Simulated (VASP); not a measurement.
Computed with PBE GGA, VASP's PBE PAW potentials (set 64) (plane waves; VASP).

VASP ran on this input.

**KPOINTS**
```
Automatic mesh
0
G
4 4 4
```

INCAR:
```
# general
SYSTEM =NaI
PREC   =Normal
ENCUT  =500
LREAL  =F
LASPH  =T
NBANDS =160

# electronic loop
EDIFF  =1E-8
NELM   =1
ALGO   =Exact

# smearing
ISMEAR =0
SIGMA  =0.01

# functional
GGA    =PE

# output
LWAVE  =T
LCHARG =F

# other
LOPTICS=T
```

POSCAR:
```
NaI
1.0
  0.0000000000   3.2350000000   3.2350000000
  3.2350000000   0.0000000000   3.2350000000
  3.2350000000   3.2350000000   0.0000000000
Na I
1 1
Cart
  0.0000000000   0.0000000000   0.0000000000
  3.2350000000   3.2350000000   3.2350000000
```

POTCAR, in this order: Na_sv_GW I_GW (PBE.64 set). Program: vasp_std. Read from the step before: WAVECAR.

Output

File OSZICAR:
```
       N       E                     dE             d eps       ncg     rms          rms(c)
DIA:   1    -0.746274213387E+01   -0.74627E+01    0.00000E+00     0   0.000E+00
   1 F= -.74627421E+01 E0= -.74627421E+01  d E =0.000000E+00
 imaginary and real dielectric function
```

OUTCAR:
```


 plasma frequency squared (from intraband transitions) (eV^2)
  --------------------------------------------------------------------------------------
       0.000       0.000       0.000
       0.000       0.000       0.000
       0.000       0.000       0.000

 plasma frequency squared (from interband transitions, int dw w eps(2)(w)) (eV^2)
  --------------------------------------------------------------------------------------
     286.096       0.000       0.000      -0.000       0.000      -0.000
       0.000       0.000     286.096       0.000       0.000      -0.000
       0.000       0.000       0.000       0.000     286.096       0.000
```
(Selected blocks of OUTCAR.)

File OUTCAR:
```
 val. band max:        0.7911362757   @ k =   0.0000   0.0000   0.0000

 cond. band min:       4.4290710692   @ k =   0.0000   0.0000   0.0000



 k-point     1 :       0.0000    0.0000    0.0000
  band No.  band energies     occupation
      1     -49.7106      2.00000
      2     -21.6493      2.00000
      3     -21.6493      2.00000
      4     -21.6493      2.00000
      5     -10.2279      2.00000
      6       0.7911      2.00000
      7       0.7911      2.00000
      8       0.7911      2.00000
      9       4.4291      0.00000
     10       8.7491      0.00000
     11       8.7491      0.00000
     12       8.7491      0.00000
     13      10.6059      0.00000
     14      10.6059      0.00000
     15      11.2286      0.00000
     16      12.3216      0.00000
     17      12.3216      0.00000
     18      12.3216      0.00000
     19      16.9987      0.00000
     20      23.1070      0.00000
     21      23.1070      0.00000
     22      23.1070      0.00000
     23      23.1123      0.00000
     24      23.1123      0.00000
     25      23.1123      0.00000
     26      23.7087      0.00000
     27      23.7087      0.00000
     28      23.7087      0.00000
     29      25.6948      0.00000
     30      25.6948      0.00000
     31      29.8155      0.00000
     32      29.8155      0.00000
     33      30.0333      0.00000
     34      30.0333      0.00000
     35      30.0333      0.00000
     36      30.2560      0.00000
     37      30.5175      0.00000
     38      33.8798      0.00000
     39      33.8798      0.00000
     40      33.8798      0.00000
     41      34.5361      0.00000
     42      34.5361      0.00000
     43      34.5361      0.00000
     44      36.2209      0.00000
     45      36.2209      0.00000
     46      36.2209      0.00000
     47      36.2908      0.00000
     48      36.2908      0.00000
     49      36.2908      0.00000
     50      37.6748      0.00000
     51      37.6748      0.00000
     52      37.6748      0.00000
...
```

The density is held fixed in this step, so its total energy and stress have no physical meaning. Unless said otherwise, spin-orbit coupling is left out, though it shifts the bands of the heavy elements here.

The compound is NaI in the rock salt structure. The cell was not relaxed at this level. The k-mesh is coarse (spacing up to 0.42 per Å, 2π included), so the numbers may not be converged in it.
